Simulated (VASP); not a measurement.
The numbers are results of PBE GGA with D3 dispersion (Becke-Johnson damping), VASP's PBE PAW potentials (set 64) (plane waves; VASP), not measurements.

Input for VASP

### POSCAR
```
MgB2
1
    1.5266942512    -2.6443115308     0.0000000000
    1.5266942512     2.6443115308     0.0000000000
    0.0000000000     0.0000000000     3.4449192870
Mg B
1 2
Direct
  0.0000000000   0.0000000000   0.0000000000
  0.3333330000   0.6666670000   0.5000000000
  0.6666670000   0.3333330000   0.5000000000
```

**INCAR**
```
# general
SYSTEM = MgB2
PREC   = Accurate
ENCUT  = 520
LREAL  = .False.
LASPH  = .True.
ICHARG = 11

# electronic loop
EDIFF  = 1E-7
NELM   = 100
ALGO   = Normal

# smearing
ISMEAR = 0
SIGMA  = 0.05

# functional
GGA    = PE
IVDW   = 12

# output
LWAVE  = .False.
LCHARG = .False.
LORBIT = 11
```

**KPOINTS**
```
k-points along high-symmetry lines
10
Line-mode
Reciprocal
  0.000000   0.000000   0.000000 ! GAMMA
  0.000000   0.500000   0.000000 ! M

  0.000000   0.500000   0.000000 ! M
 -0.333333   0.666667   0.000000 ! K

 -0.333333   0.666667   0.000000 ! K
  0.000000   0.000000   0.000000 ! GAMMA

  0.000000   0.000000   0.000000 ! GAMMA
  0.000000   0.000000   0.500000 ! A

  0.000000   0.000000   0.500000 ! A
  0.000000   0.500000   0.500000 ! L

  0.000000   0.500000   0.500000 ! L
 -0.333333   0.666667   0.500000 ! H

 -0.333333   0.666667   0.500000 ! H
  0.000000   0.000000   0.500000 ! A

  0.000000   0.500000   0.500000 ! L
  0.000000   0.500000   0.000000 ! M

 -0.333333   0.666667   0.500000 ! H
 -0.333333   0.666667   0.000000 ! K
```

POTCAR, in this order: Mg B (PBE.64 set). Program: vasp_std. Read from the step before: CHGCAR.

The resulting files:

**OSZICAR**
```
       N       E                     dE             d eps       ncg     rms          rms(c)
DAV:   1     0.514666738984E+01    0.51467E+01   -0.38750E+03  1528   0.837E+02
DAV:   2    -0.142043595756E+02   -0.19351E+02   -0.18063E+02  2080   0.993E+01
DAV:   3    -0.144366809827E+02   -0.23232E+00   -0.23199E+00  1800   0.133E+01
DAV:   4    -0.144370752825E+02   -0.39430E-03   -0.39429E-03  2128   0.508E-01
DAV:   5    -0.144370762312E+02   -0.94873E-06   -0.94815E-06  1960   0.185E-02
DAV:   6    -0.144370762365E+02   -0.52511E-08   -0.54128E-08  2160   0.966E-04
   1 F= -.15321925E+02 E0= -.15320968E+02  d E =-.191364E-02
```

**OUTCAR**
```
 val. band max:        6.0670414966   @ k =   0.0000   0.0000   0.2222

 cond. band min:       6.1060353236   @ k =  -0.3333   0.6667   0.1667



 k-point     1 :       0.0000    0.0000    0.0000
  band No.  band energies     occupation
      1      -7.0958      2.00000
      2       2.6781      2.00000
      3       5.9025      2.00000
      4       5.9025      2.00000
      5       7.5302      0.00000
      6      11.9336      0.00000
      7      11.9337      0.00000
      8      13.9131      0.00000

 k-point     2 :       0.0000    0.0556    0.0000
  band No.  band energies     occupation
      1      -7.0412      2.00000
      2       2.7310      2.00000
      3       5.6139      2.00000
      4       5.7658      2.00000
      5       7.5742      0.00000
      6      11.9188      0.00000
      7      12.1817      0.00000
      8      14.0279      0.00000

 k-point     3 :       0.0000    0.1111    0.0000
  band No.  band energies     occupation
      1      -6.8775      2.00000
      2       2.8892      2.00000
      3       4.8546      2.00000
      4       5.4166      2.00000
      5       7.7142      0.00000
      6      11.7914      0.00000
      7      12.8633      0.00000
      8      14.3794      0.00000

 k-point     4 :       0.0000    0.1667    0.0000
  band No.  band energies     occupation
      1      -6.6058      2.00000
      2       3.1511      2.00000
      3       3.8256      2.00000
      4       4.9694      2.00000
      5       7.9501      0.00000
      6      11.5303      0.00000
      7      13.8574      0.00000
      8      14.1933      0.00000

 k-point     5 :       0.0000    0.2222    0.0000
  band No.  band energies     occupation
      1      -6.2273      2.00000
      2       2.6794      2.00000
      3       3.5131      2.00000
      4       4.5137      2.00000
      5       8.2680      0.00000
      6      11.2266      0.00000
      7      13.1639      0.00000
      8      15.0641      0.00000
...
```

The density is held fixed in this step, so its total energy and stress have no physical meaning. MgB2 is a metal: the band maximum and minimum listed are only sampled levels on either side of the Fermi level, not the edges of a gap. The Fermi level and occupations come from the k-points of the path alone and are unreliable. The boron σ bands, shown full at Γ, in fact lie above the true Fermi level there and are empty, which leaves holes around the Γ–A line; take the Fermi level from a run on a uniform mesh.

The compound is MgB2 in the AlB2 type structure. It was relaxed first.
